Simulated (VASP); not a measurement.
# OsO (P6/mmm) in VASP: density of states with HSEsol+D4

Aim: the density of states of OsO with HSEsol+D4.

Everything below comes from runs of VASP 6.6.1. Logs are shortened: lines on timing, memory, paths and dates and some standing lists are left out, and cuts for length are marked.

## 1. Starting point

It takes space group P6/mmm (No. 191, hexagonal). The conventional cell has a = 3.321 Å, b = 3.321 Å, c = 4.659 Å, α = 90.00°, β = 90.00°, γ = 120.00°. Os (site symmetry 6/mmm) has 2 O at 2.33 Å as nearest neighbours. Around O (site symmetry 6/mmm) lie 2 Os at 2.33 Å.

The cell was built by a generator and needn't be a form met in nature.

## 2. Density of states, HSEsol+D4

POSCAR reads:

```
OsO
3.3211
    1.000005046521      0.000000000000      0.000000000000
   -0.500002523260      0.866029773268      0.000000000000
    0.000000000000      0.000000000000      1.402858360182
Os O
1 1
Direct
    0.0000000000      0.0000000000      0.5000000000
    0.0000000000      0.0000000000      0.0000000000
```

INCAR.step1 reads:

```
ALGO     = Normal         # electronic algorithm
EDIFF    = 1E-5           # SCF threshold, eV
ENCUT    = 520            # plane-wave cutoff, eV
GGA      = PE             # functional
ISIF     = 2              # what is computed and relaxed
ISMEAR   = -1             # smearing method
LASPH    = F              # aspherical terms in the spheres
LCHARG   = F              # write CHGCAR
LMAXMIX  = 4              # l up to which the mixer works
LREAL    = F              # projectors in reciprocal space
LWAVE    = T              # write WAVECAR
NBANDS   = 14             # bands
NELM     = 60             # most SCF steps
PREC     = Accurate       # precision mode
SIGMA    = 0.02           # smearing width, eV
```

INCAR.step2 reads:

```
ALGO     = Normal         # electronic algorithm
EDIFF    = 1E-6           # SCF threshold, eV
ENCUT    = 520            # plane-wave cutoff, eV
GGA      = PS             # functional
HFSCREEN = 0.2            # screening, 1/A
ISIF     = 2              # what is computed and relaxed
ISMEAR   = -5             # smearing method
ISTART   = 1            
IVDW     = 13             # dispersion correction
LASPH    = F              # aspherical terms in the spheres
LCHARG   = F              # write CHGCAR
LHFCALC  = T              # exact exchange
LMAXMIX  = 4              # l up to which the mixer works
LORBIT   = 10             # projections on sites
LREAL    = F              # projectors in reciprocal space
LWAVE    = F              # write WAVECAR
NBANDS   = 14             # bands
NEDOS    = 2001           # points of the DOS
NELM     = 60             # most SCF steps
PREC     = Accurate       # precision mode
PRECFOCK = Normal       
SIGMA    = 0.02           # smearing width, eV
VDW_A1   = 0.45646268   
VDW_A2   = 5.59662251   
VDW_S6   = 1.0          
VDW_S8   = 1.82207807
```

KPOINTS reads:

```
k-points
0
Gamma
  5 5 3
```

Potentials or basis: VASP PAW PBE potentials, release 64 (Os, O).

Started as:

```console
> cat potpaw_PBE.64/Os/POTCAR potpaw_PBE.64/O/POTCAR > POTCAR
> cp INCAR.step1 INCAR
> mpirun -np 1 vasp_std > vasp.out
> cp INCAR.step2 INCAR
> mpirun -np 1 vasp_std > vasp.out
```

OUTCAR:

```text
EDIFF = 1E-6
   ENCUT = 520
   GGA = PS
   HFSCREEN = 0.2
   ISIF = 2
   ISMEAR = -5
   ISTART = 1
   IVDW = 13
   LASPH = F
   LHFCALC = T
   LORBIT = 10
   LREAL = F
   NELM = 60
   PREC = Accurate
   PRECFOCK = Normal

 ion  position               nearest neighbor table
   1  0.000  0.000  0.500-   2 2.33   2 2.33
   2  0.000  0.000  0.000-   1 2.33   1 2.33

  LATTYP: Found a hexagonal cell.
 ALAT       =     3.3211167600
 C/A-ratio  =     1.4028512807

  Lattice vectors:

 A1 = (   3.3211167600,   0.0000000000,   0.0000000000)
 A2 = (  -1.6605583800,   2.8761714800,   0.0000000000)
 A3 = (   0.0000000000,   0.0000000000,   4.6590329000)

Analysis of symmetry for initial positions (statically):
=====================================================================
 Subroutine PRICEL returns:
 Original cell was already a primitive cell.

 Routine SETGRP: Setting up the symmetry group for a
 hexagonal supercell.

 Subroutine GETGRP returns: Found 24 space group operations
 (whereof 24 operations were pure point group operations)
 out of a pool of 24 trial point group operations.

The static configuration has the point symmetry D_6h.

Analysis of symmetry for dynamics (positions and initial velocities):
=====================================================================
 Subroutine PRICEL returns:
 Original cell was already a primitive cell.

 Routine SETGRP: Setting up the symmetry group for a
 hexagonal supercell.

 Subroutine GETGRP returns: Found 24 space group operations
 (whereof 24 operations were pure point group operations)
 out of a pool of 24 trial point group operations.

The dynamic configuration has the point symmetry D_6h.

 Subroutine INISYM returns: Found 24 space group operations
 (whereof 24 operations are pure point group operations),
 and found     1 'primitive' translations

----------------------------------------------------------------------------------------

                                     Primitive cell

  volume of cell :      44.5036

  direct lattice vectors                    reciprocal lattice vectors
     3.321116760  0.000000000  0.000000000     0.301103536  0.173842208  0.000000000
    -1.660558380  2.876171480  0.000000000     0.000000000  0.347684416  0.000000000
     0.000000000  0.000000000  4.659032900     0.000000000  0.000000000  0.214636819

[... 95 lines left out ...]
   GGA     = PS    functional components
   LHFCALC =     T    Hartree Fock is set to
   PRECFOCK=normal    Normal, Fast or Accurate (Low or Medium for compatibility)
   ENCUT4O =  -1.0   cutoff for four orbital integrals eV
   NKREDX  =     1    reduce k-point grid by
   NKREDY  =     1    reduce k-point grid by
   NKREDZ  =     1    reduce k-point grid by
   AEXX    =    0.2500 exact exchange contribution
   HFSCREEN=    0.2000 screening length (either q_TF or 0.3 A-1)
   HFSCREENC=   0.2000 screening length for correlation (either q_TF or 0.3 A-1)
   ENCUTFOCK=  -1.0 apply spherical cutoff to Coloumb kernel
   IVDW    =    13    specifies the selected vdW correction
   LEPSILON=     F    determine dielectric tensor
   LRPA    =     F    only Hartree local field effects (RPA)
 non-spin polarized calculation
 Fermi weights with tetrahedron method with Bloechl corrections
  energy-cutoff  :      520.00
  volume of cell :       44.50
 maximum number of plane-waves:      1241
 NGX is ok and might be reduce to    28
  NGX = 20; NGY = 20; NGZ = 28

 number of electron      14.0000002 magnetization

 Free energy of the ion-electron system (eV)
  ---------------------------------------------------
  ext. energy  EPLUGINS =         0.00000000
  ---------------------------------------------------
  free energy    TOTEN  =       -14.76713730 eV

  energy without entropy =      -14.76713730  energy(sigma->0) =      -14.76713730

 E-fermi :  -0.6059     XC(G=0):  -7.8948

 val. band max:       -0.7680674266   @ k =   0.2000   0.2000   0.3333
 cond. band min:      -0.7757739315   @ k =   0.4000   0.2000   0.0000
 fundamental gap:     -0.0077065049
 Fermi energy:        -0.6059071214

 k-point     1 :       0.0000    0.0000    0.0000
  band No.  band energies     occupation
      1     -19.1677      2.00000
      2      -4.9770      2.00000
      3      -3.9730      2.00000
      4      -2.0809      2.00000
      5      -2.0218      2.00000
      6      -1.7579      2.00000
      7      -1.3493      2.00000
      8      -1.2161      2.09773
      9      -0.3050      0.02617
     10       0.6565      0.00000
     11       7.9556      0.00000
     12      10.8347      0.00000
     13      14.7226      0.00000
     14      18.7023      0.00000
[... 139 lines left out ...]
      1     -18.7472      2.00000
      2      -5.3164      2.00000
      3      -4.1813      2.00000
      4      -3.2811      2.00000
      5      -2.8347      2.00000
      6      -1.2732      2.00000
      7      -0.7913      1.69685
      8       0.2340     -0.07608
      9       1.7807      0.00000
     10       4.5493      0.00000
     11       6.1123      0.00000
     12       9.1679      0.00000
     13      11.4619      0.00000
     14      12.7868      0.00000

------------------------ aborting loop because EDIFF is reached ----------------------------------------

  DFT-D4 for vdW energy calculation

  Edisp (eV):   -0.36383

  FORCE on cell =-STRESS in cart. coord.  units (eV):
  Direction    XX          YY          ZZ          XY          YZ          ZX
  --------------------------------------------------------------------------------------
  -------------------------------------------------------------------------------------
  Total      -7.61604    -7.61604   -24.47417    -0.00000     0.00000    -0.00000
  in kB    -274.18598  -274.18598  -881.09716    -0.00000     0.00000    -0.00000
  external pressure =     -476.49 kB  Pullay stress =        0.00 kB

 VOLUME and BASIS-vectors are now :
 -----------------------------------------------------------------------------
  energy-cutoff  :      520.00
  volume of cell :       44.50
      direct lattice vectors                 reciprocal lattice vectors
     3.321116760  0.000000000  0.000000000     0.301103536  0.173842208  0.000000000
    -1.660558380  2.876171480  0.000000000     0.000000000  0.347684416  0.000000000
     0.000000000  0.000000000  4.659032900     0.000000000  0.000000000  0.214636819

 POSITION                                       TOTAL-FORCE (eV/Angst)
 -----------------------------------------------------------------------------------
      0.00000      0.00000      2.32952         0.000000      0.000000      0.000000
      0.00000      0.00000      0.00000        -0.000000      0.000000      0.000000
 -----------------------------------------------------------------------------------
    total drift:                                0.000008      0.000004     -0.000001

  FREE ENERGIE OF THE ION-ELECTRON SYSTEM (eV)
  ---------------------------------------------------
  free  energy   TOTEN  =       -15.1309720258 eV

  energy  without entropy=      -15.1309720258  energy(sigma->0) =      -15.13097203

 total charge

# of ion       s       p       d       tot
------------------------------------------
    1        0.405   0.208   5.547   6.160
    2        1.576   3.137   0.000   4.713
--------------------------------------------------
tot          1.981   3.346   5.547  10.874
```

OSZICAR.step1:

```text
N       E                     dE             d eps       ncg     rms          rms(c)
DAV:   1     0.599223947901E+02    0.59922E+02   -0.60273E+03   280   0.876E+02
DAV:   2    -0.112004898277E+02   -0.71123E+02   -0.63302E+02   310   0.214E+02
DAV:   3    -0.162513649693E+02   -0.50509E+01   -0.48312E+01   358   0.492E+01
DAV:   4    -0.162954160225E+02   -0.44051E-01   -0.43980E-01   316   0.518E+00
DAV:   5    -0.162956799292E+02   -0.26391E-03   -0.26390E-03   364   0.409E-01    0.130E+01
DAV:   6    -0.198805189016E+02   -0.35848E+01   -0.67635E+01   360   0.355E+01    0.268E+01
DAV:   7    -0.127906525251E+02    0.70899E+01   -0.38188E+01   356   0.231E+01    0.579E+00
DAV:   8    -0.120830996570E+02    0.70755E+00   -0.20345E+00   318   0.781E+00    0.185E+00
DAV:   9    -0.120194171317E+02    0.63683E-01   -0.47674E-01   364   0.304E+00    0.859E-01
DAV:  10    -0.120153754668E+02    0.40417E-02   -0.37101E-02   322   0.108E+00    0.274E-01
DAV:  11    -0.120149545394E+02    0.42093E-03   -0.33585E-03   322   0.285E-01    0.153E-01
DAV:  12    -0.120149474411E+02    0.70983E-05   -0.10704E-03   292   0.251E-01    0.421E-02
DAV:  13    -0.120149780915E+02   -0.30650E-04   -0.28777E-04   310   0.893E-02    0.594E-02
DAV:  14    -0.120149599685E+02    0.18123E-04   -0.56485E-05   224   0.351E-02    0.197E-02
DAV:  15    -0.120149539736E+02    0.59949E-05   -0.50094E-05   236   0.302E-02
   1 F= -.12014954E+02 E0= -.12009893E+02  d E =-.101218E-01
```

Run time: 20 min. Hardware: 1 thread of Intel Xeon 6975P-C (Granite Rapids), shared host; peak memory 0.27 GiB.

What came out:

```
Free energy                                           : -15.1310 eV
Pressure                                              : -47.6 GPa
Band gap on the k mesh                                : none (metal or under the smearing width)
Valence electrons inside the program's atomic spheres : Os 6.16; O 4.71
Dispersion energy per atom                            : -0.182 eV
```

Levels at points of the mesh, in eV from the Fermi level:
| k point | band 3 | band 4 | band 5 | band 6 | band 7 | band 8 | band 9 | band 10 | band 11 | band 12 |
| --- | --- | --- | --- | --- | --- | --- | --- | --- | --- | --- |
| (0.00, 0.00, 0.00) | -3.37 | -1.47 | -1.42 | -1.15 | -0.74 | -0.61 | 0.30 | 1.26 | 8.56 | 11.44 |

States per cell in windows of 0.5 eV (zero at the Fermi level; states under -8 eV left out):
```tsv
from (eV)	total	Os1_d	O2_p	Os1_s	Os1_p	O2_s	O2_d
-8.0	0.00	0.00	0.00	0.00	0.00	0.00	0.00
-7.5	0.00	0.00	0.00	0.00	0.00	0.00	0.00
-7.0	0.00	0.00	0.00	0.00	0.00	0.00	0.00
-6.5	0.00	0.00	0.00	0.00	0.00	0.00	0.00
-6.0	0.00	0.00	0.00	0.00	0.00	0.00	0.00
-5.5	0.23	0.03	0.09	0.04	0.00	0.00	0.00
-5.0	0.80	0.17	0.33	0.08	0.02	0.00	0.00
-4.5	0.38	0.08	0.14	0.04	0.01	0.00	0.00
-4.0	0.85	0.25	0.28	0.05	0.02	0.00	0.00
-3.5	1.62	0.42	0.55	0.08	0.06	0.00	0.00
-3.0	1.47	0.62	0.41	0.03	0.02	0.00	0.00
-2.5	1.59	0.91	0.30	0.02	0.02	0.00	0.00
-2.0	1.59	0.94	0.31	0.02	0.01	0.00	0.00
-1.5	1.18	0.62	0.27	0.03	0.02	0.00	0.00
-1.0	1.34	0.80	0.29	0.01	0.02	0.00	0.00
-0.5	1.18	0.80	0.22	0.00	0.01	0.00	0.00
0.0	1.18	0.82	0.20	0.01	0.01	0.00	0.00
0.5	1.35	0.93	0.20	0.02	0.02	0.00	0.00
1.0	0.94	0.63	0.16	0.03	0.01	0.00	0.00
1.5	0.33	0.22	0.04	0.03	0.01	0.00	0.00
2.0	0.21	0.12	0.02	0.03	0.01	0.01	0.00
2.5	0.17	0.06	0.02	0.03	0.01	0.01	0.00
3.0	0.22	0.07	0.03	0.04	0.02	0.01	0.00
3.5	0.26	0.08	0.03	0.04	0.02	0.01	0.00
4.0	0.64	0.22	0.12	0.06	0.06	0.01	0.00
4.5	0.39	0.11	0.05	0.04	0.06	0.01	0.00
5.0	0.16	0.03	0.01	0.02	0.04	0.00	0.00
5.5	0.03	0.00	0.00	0.00	0.01	0.00	0.00
6.0	0.08	0.01	0.01	0.02	0.01	0.00	0.00
6.5	0.17	0.02	0.02	0.04	0.03	0.00	0.00
7.0	0.34	0.04	0.03	0.09	0.05	0.01	0.00
7.5	0.38	0.04	0.04	0.07	0.06	0.01	0.00
```

Caveat: the k mesh is coarse (spacing up to 0.45 Å⁻¹), so the values aren't converged, least of all with exact exchange; the pressure on the cell as given is tens of GPa; the PAW data sets were made with another functional, which shifts forces and pressure a little; pairwise dispersion overbinds metals, which lowers pressure and volume; tetrahedron occupations give inexact forces and stress in metals. Spin-orbit coupling is left out, which matters for the levels of Os.

## 3. The reference run

An earlier run on the cell as given: functional PBE; potentials or basis VASP PAW PBE potentials, release 64 (Os, O); cutoff 520 eV; k mesh 9 × 9 × 6; occupations fermi-dirac, width 0.05 eV; no spin polarisation.

* Pressure: -40.1 GPa
* Band gap on the k mesh: none (metal or under the smearing width)
